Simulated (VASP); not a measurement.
# TlPd2 (P-3m1) in VASP: single point with r2SCAN

Aim: the single point of TlPd2 with r2SCAN.

Program: VASP 6.6.1. These are calculated values, not measurements. Logs are shortened: lines on timing, memory, paths and dates and some standing lists are left out, and cuts for length are marked.

### Step 1. The cell of the first run

The structure is trigonal, space group P-3m1 (No. 164). The conventional cell has a = 3.563 Å, b = 3.563 Å, c = 5.457 Å, α = 90.00°, β = 90.00°, γ = 120.00°. Tl (site symmetry -3m) has 6 Pd at 2.51 Å within 3.3 Å. Pd (site symmetry 3m) has 3 Tl at 2.51 Å and 3 Pd at 3.29 Å within 3.3 Å.

### Step 2. Single point, r2SCAN

The input, POSCAR:

```
TlPd2
1.0
    3.5627860000      0.0000000000      0.0000000000
   -1.7813930000      3.0854660000      0.0000000000
    0.0000000000      0.0000000000      5.4572020000
Tl Pd
1 2
Direct
    0.0000000000      0.0000000000      0.0000000000
    0.3333300000      0.6666700000      0.2650000000
    0.6666700000      0.3333300000      0.7350000000
```

The input, INCAR.step1:

```
SYSTEM = TlPd2
ALGO = Normal ; EDIFF = 1E-4
ENCUT = 520 ; GGA = PE
ISMEAR = -1 ; LASPH = .True.
LCHARG = .False. ; LREAL = .False.
LWAVE = .True. ; NBANDS = 24
NELM = 100 ; PREC = Accurate
SIGMA = 0.1
```

The input, INCAR.step2:

```
SYSTEM = TlPd2
ALGO = Normal ; EDIFF = 1E-7
ENCUT = 520 ; ISIF = 2
ISMEAR = -1 ; ISTART = 1
LASPH = .True. ; LCHARG = .False.
LMIXTAU = .True. ; LREAL = .False.
LWAVE = .False. ; METAGGA = R2SCAN
NBANDS = 24 ; NELM = 100
PREC = Accurate ; SIGMA = 0.1
```

The input, KPOINTS:

```
k-points
0
Gamma
  11 11 6
  0 0 0
```

Potentials or basis: VASP PAW PBE potentials, release 64 (Tl_d, Pd).

Launch:

```console
$ cat potpaw_PBE.64/Tl_d/POTCAR potpaw_PBE.64/Pd/POTCAR > POTCAR
$ cp INCAR.step1 INCAR
$ mpirun -np 1 vasp_std > vasp.out
$ cp INCAR.step2 INCAR
$ mpirun -np 1 vasp_std > vasp.out
```

OUTCAR:

```text
SYSTEM = TlPd2
   EDIFF = 1E-7
   ENCUT = 520
   ISIF = 2
   ISMEAR = -1
   ISTART = 1
   LASPH = .True.
   LREAL = .False.
   METAGGA = R2SCAN
   NELM = 100
   PREC = Accurate

 ion  position               nearest neighbor table
   1  0.000  0.000  0.000-   2 2.51   3 2.51   3 2.51   2 2.51   3 2.51   2 2.51
   2  0.333  0.667  0.265-   1 2.51   1 2.51   1 2.51   3 3.29   3 3.29   3 3.29
   3  0.667  0.333  0.735-   1 2.51   1 2.51   1 2.51   2 3.29   2 3.29   2 3.29

  LATTYP: Found a hexagonal cell.
 ALAT       =     3.5627860000
 C/A-ratio  =     1.5317232076

  Lattice vectors:

 A1 = (   3.5627860000,   0.0000000000,   0.0000000000)
 A2 = (  -1.7813930000,   3.0854660000,   0.0000000000)
 A3 = (   0.0000000000,   0.0000000000,   5.4572020000)

Analysis of symmetry for initial positions (statically):
=====================================================================
 Subroutine PRICEL returns:
 Original cell was already a primitive cell.

 Routine SETGRP: Setting up the symmetry group for a
 hexagonal supercell.

 Subroutine GETGRP returns: Found  4 space group operations
 (whereof  4 operations were pure point group operations)
 out of a pool of 24 trial point group operations.

The static configuration has the point symmetry C_2h.

Analysis of symmetry for dynamics (positions and initial velocities):
=====================================================================
 Subroutine PRICEL returns:
 Original cell was already a primitive cell.

 Routine SETGRP: Setting up the symmetry group for a
 hexagonal supercell.

 Subroutine GETGRP returns: Found  4 space group operations
 (whereof  4 operations were pure point group operations)
 out of a pool of 24 trial point group operations.

The dynamic configuration has the point symmetry C_2h.

 Subroutine INISYM returns: Found  4 space group operations
 (whereof  4 operations are pure point group operations),
 and found     1 'primitive' translations

----------------------------------------------------------------------------------------

                                     Primitive cell

  volume of cell :      59.9902

  direct lattice vectors                    reciprocal lattice vectors
     3.562786000  0.000000000  0.000000000     0.280679221  0.162050076  0.000000000
[... 83 lines left out ...]
   LNONCOLLINEAR =      F non collinear calculations
   LSORBIT =      F    spin-orbit coupling
   LASPH  =      T    aspherical Exc in radial PAW
   ENCUT  =  520.0 eV  38.22 Ry    6.18 a.u.   6.62  6.62 10.15*2*pi/ulx,y,z
   NELM   =    100;   NELMIN=  2; NELMDL=  0     # of ELM steps
   EDIFF  = 0.1E-06   stopping-criterion for ELM
   LREAL  =      F    real-space projection
   EDIFFG = 0.1E-05   stopping-criterion for IOM
   NSW    =      0    number of steps for IOM
   IBRION =     -1    ionic relax: 0-MD 1-quasi-New 2-CG
   NFREE  =      0    steps in history (QN), initial steepest desc. (CG)
   ISIF   =      2    stress and relaxation
   ISYM   =      2    0-nonsym 1-usesym 2-fastsym
   POTIM  = 0.5000    time-step for ionic-motion
   TEBEG  =    0.0;   TEEND  =   0.0 temperature during run
   PSTRESS=    0.0 pullay stress
   NELECT =      33.0000    total number of electrons
   NUPDOWN=      -1.0000    fix difference up-down
   EMIN   =  10.00;   EMAX   =-10.00  energy-range for DOS
   EFERMI =   0.00;   METHOD = LEGACY
   ISMEAR =    -1;   SIGMA  =   0.10  broadening in eV -4-tet -1-fermi 0-gaus
   EFERMI_NEDOS =   21; number of points for ismear=-14 and -15
   IALGO  =     38    algorithm
   IMIX   =      4    mixing-type and parameters
     AMIX     =   0.40;   BMIX     =  1.00
     AMIX_MAG =   1.60;   BMIX_MAG =  1.00
  volume/ion in A,a.u.               =      20.00       134.94
  Fermi-wavevector in a.u.,A,eV,Ry     =   1.341382  2.534845 24.481058  1.799307
  Thomas-Fermi vector in A             =   2.469620
   LORBIT       =      0    0 simple, 1 ext, 2 COOP (PROOUT), +10 PAW based schemes
   METAGGA = R2SCAN    functional components
   LHFCALC =     F    Hartree Fock is set to
   AEXX    =    0.0000 exact exchange contribution
   IVDW    =     0    specifies the selected vdW correction
   LEPSILON=     F    determine dielectric tensor
   LRPA    =     F    only Hartree local field effects (RPA)
 non-spin polarized calculation
  energy-cutoff  :      520.00
  volume of cell :       59.99
 maximum number of plane-waves:      1642
   NGX = 13   NGY = 13   NGZ = 21

 number of electron      32.9999995 magnetization

 Free energy of the ion-electron system (eV)
  ---------------------------------------------------
  ext. energy  EPLUGINS =         0.00000000
  ---------------------------------------------------
  free energy    TOTEN  =       -97.57503288 eV

  energy without entropy =      -97.54259465  energy(sigma->0) =      -97.55881377

 E-fermi :   7.4374     XC(G=0): -12.1218

 val. band max:        7.4323767143   @ k =   0.4545  -0.3636   0.3333
 cond. band min:       7.4387649822   @ k =   0.3636   0.3636   0.1667
 fundamental gap:      0.0063882679
 Fermi energy:         7.4373868321

 k-point     1 :       0.0000    0.0000    0.0000
  band No.  band energies     occupation
      1      -5.0902      2.00000
      2      -5.0902      2.00000
      3      -4.9175      2.00000
      4      -4.6903      2.00000
      5      -4.6903      2.00000
      6      -2.2799      2.00000
[... 637 lines left out ...]
     23      18.4776      0.00000
     24      18.9785      0.00000

 [... further k-points ...]

------------------------ aborting loop because EDIFF is reached ----------------------------------------

  FORCE on cell =-STRESS in cart. coord.  units (eV):
  Direction    XX          YY          ZZ          XY          YZ          ZX
  --------------------------------------------------------------------------------------
  -------------------------------------------------------------------------------------
  Total        5.9119689      5.9115018      4.6551773     -0.0004139     -0.0002651      0.0004591
  in kB      157.8927505    157.8802749    124.3272364     -0.0110537     -0.0070802      0.0122608
  external PRESSURE =     146.7000873 kB  Pullay stress =       0.0000000 kB

 VOLUME and BASIS-vectors are now :
 -----------------------------------------------------------------------------
  energy-cutoff  :      520.00
  volume of cell :       59.99
      direct lattice vectors                 reciprocal lattice vectors
     3.562786000  0.000000000  0.000000000     0.280679221  0.162050076  0.000000000
    -1.781393000  3.085466000  0.000000000     0.000000000  0.324100152  0.000000000
     0.000000000  0.000000000  5.457202000     0.000000000  0.000000000  0.183244087

 POSITION                                       TOTAL-FORCE (eV/Angst)
 -----------------------------------------------------------------------------------
      0.00000      0.00000      0.00000         0.000000      0.000000      0.000000
     -0.00002      2.05699      1.44616         0.000157     -0.000091      3.514697
      1.78141      1.02848      4.01104        -0.000157      0.000091     -3.514697
 -----------------------------------------------------------------------------------
    total drift:                                0.000000      0.000000      0.000000

  FREE ENERGIE OF THE ION-ELECTRON SYSTEM (eV)
  ---------------------------------------------------
  free  energy   TOTEN  =       -97.5750328821 eV

  energy  without entropy=      -97.5425946499  energy(sigma->0) =      -97.55881377
```

Wall time 15 min (1 thread of Intel Xeon 8481C, shared host); peak memory 0.4 GiB.

What came out:

```yaml
Free_energy: -97.5750 eV
Pressure: 14.7 GPa
Largest_force: 3.515 eV/Å
Band_gap_on_the_k_mesh: zero (an odd number of electrons rules out a gap without spin polarisation)
```

Forces in eV/Å, atoms in the order of the input:
```
Tl   0.000  0.000  0.000
Pd   0.000  0.000  3.515
Pd   0.000  0.000 -3.515
```

Levels at points of the mesh, in eV from the Fermi level:
```csv
k point,band 14,band 15,band 16,band 17,band 18,band 19,band 20,band 21
"(0.00, 0.00, 0.00)",-2.02,-1.87,-1.87,-0.59,0.63,9.99,9.99,11.49
"(0.00, 0.00, 0.50)",-2.03,-2.03,-1.26,-1.26,5.63,8.70,9.48,9.48
```

Caveat: the cell stands under pressure; the PAW data sets were made with another functional, which shifts forces and pressure a little; spin-orbit coupling is left out, which moves the levels of the heavy elements.
